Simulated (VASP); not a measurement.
These are r2SCAN meta-GGA, VASP's PBE PAW potentials (set 64) (plane waves; VASP 6.6.1) values and carry that method's errors.

A VASP calculation is set up with these files.

POSCAR:
```
Pd
1
    0.0000000000     1.9361867829     1.9361867829
    1.9557442252    -0.0195574423     1.9557442252
    1.9557442252     1.9557442252    -0.0195574423
Pd
1
Direct
  0.0000000000   0.0000000000   0.0000000000
```

INCAR:
```
! general
SYSTEM  = Pd
PREC    = Accurate
ENCUT   = 480
LREAL   = .FALSE.   ! projection in real space or not
LASPH   = .TRUE.   ! aspherical one-centre terms

! electronic loop
EDIFF   = 1E-7   ! SCF stop (eV)
NELM    = 100
ALGO    = Normal
LMAXMIX = 4
LMIXTAU = .TRUE.

! smearing
ISMEAR  = 1
SIGMA   = 0.1

! functional
METAGGA = R2SCAN

! ions
ISIF    = 2   ! forces and stress, cell fixed

! output
LWAVE   = .FALSE.
LCHARG  = .FALSE.
```

### KPOINTS
```
Automatic mesh
0
Gamma
14 14 14
0 0 0
```

POTCAR, in this order: Pd (PBE.64 set). Program: vasp_std.

Output of the run:

File OSZICAR:
```
       N       E                     dE             d eps       ncg     rms          rms(c)
DAV:   1     0.178278266719E+02    0.17828E+02   -0.51613E+03  7792   0.100E+03
DAV:   2    -0.257190584907E+02   -0.43547E+02   -0.42427E+02  8169   0.194E+02
DAV:   3    -0.260623704161E+02   -0.34331E+00   -0.34145E+00  9355   0.207E+01
DAV:   4    -0.260643547126E+02   -0.19843E-02   -0.19840E-02  9826   0.135E+00
DAV:   5    -0.260643784749E+02   -0.23762E-04   -0.23762E-04  9846   0.104E-01    0.851E+00
DAV:   6    -0.227362696472E+02    0.33281E+01   -0.69477E+00  7947   0.249E+01    0.414E+00
DAV:   7    -0.229335104269E+02   -0.19724E+00   -0.83971E-01  8210   0.649E+00    0.246E+00
DAV:   8    -0.229289522771E+02    0.45581E-02   -0.24088E-02  7990   0.124E+00    0.306E-01
DAV:   9    -0.229345151491E+02   -0.55629E-02   -0.61493E-03  8970   0.690E-01    0.122E-01
DAV:  10    -0.229345708683E+02   -0.55719E-04   -0.97581E-04  9582   0.283E-01    0.428E-02
DAV:  11    -0.229346905468E+02   -0.11968E-03   -0.25250E-04 10541   0.116E-01    0.448E-02
DAV:  12    -0.229346743654E+02    0.16181E-04   -0.61044E-05  8048   0.740E-02    0.213E-02
DAV:  13    -0.229346952214E+02   -0.20856E-04   -0.55354E-05  8030   0.630E-02    0.636E-03
DAV:  14    -0.229346921155E+02    0.31059E-05   -0.39456E-06  8275   0.244E-02    0.144E-03
DAV:  15    -0.229346938962E+02   -0.17807E-05   -0.61836E-07  8880   0.531E-03    0.109E-03
DAV:  16    -0.229346923616E+02    0.15347E-05   -0.58114E-08  4701   0.309E-03    0.489E-04
DAV:  17    -0.229346926919E+02   -0.33031E-06   -0.68379E-08  4183   0.174E-03    0.102E-04
DAV:  18    -0.229346924056E+02    0.28623E-06   -0.46108E-09  4162   0.511E-04    0.455E-05
DAV:  19    -0.229346924594E+02   -0.53734E-07   -0.37930E-10  4130   0.215E-04
   1 F= -.22934692E+02 E0= -.22934304E+02  d E =-.116630E-02
```

**OUTCAR**
```
------------------------ aborting loop because EDIFF is reached ----------------------------------------
  FORCE on cell =-STRESS in cart. coord.  units (eV):
  Direction    XX          YY          ZZ          XY          YZ          ZX
  --------------------------------------------------------------------------------------
  Total        0.0415359      0.0525281      0.0525281      0.0000000      0.1028769      0.0000000
  in kB        4.4484804      5.6257343      5.6257343      0.0000000     11.0180753      0.0000000
  external PRESSURE =       5.2333163 kB  Pullay stress =       0.0000000 kB
  volume of cell :       14.96
      direct lattice vectors                 reciprocal lattice vectors
     0.000000000  1.936186783  1.936186783    -0.255657153  0.258239548  0.258239548
     1.955744225 -0.019557442  1.955744225     0.255657153 -0.253125894  0.253125894
     1.955744225  1.955744225 -0.019557442     0.255657153  0.253125894 -0.253125894
 POSITION                                       TOTAL-FORCE (eV/Angst)
 -----------------------------------------------------------------------------------
      0.00000      0.00000      0.00000         0.000000     -0.000000     -0.000000
 -----------------------------------------------------------------------------------
    total drift:                                0.000000     -0.000000     -0.000000
  FREE ENERGIE OF THE ION-ELECTRON SYSTEM (eV)
  ---------------------------------------------------
  free  energy   TOTEN  =       -22.9346924594 eV

  energy  without entropy=      -22.9335261591  energy(sigma->0) =      -22.93430369
```
(Selected blocks of OUTCAR.)

The compound is Pd in the fcc structure. This cell was strained or had an atom moved on purpose.
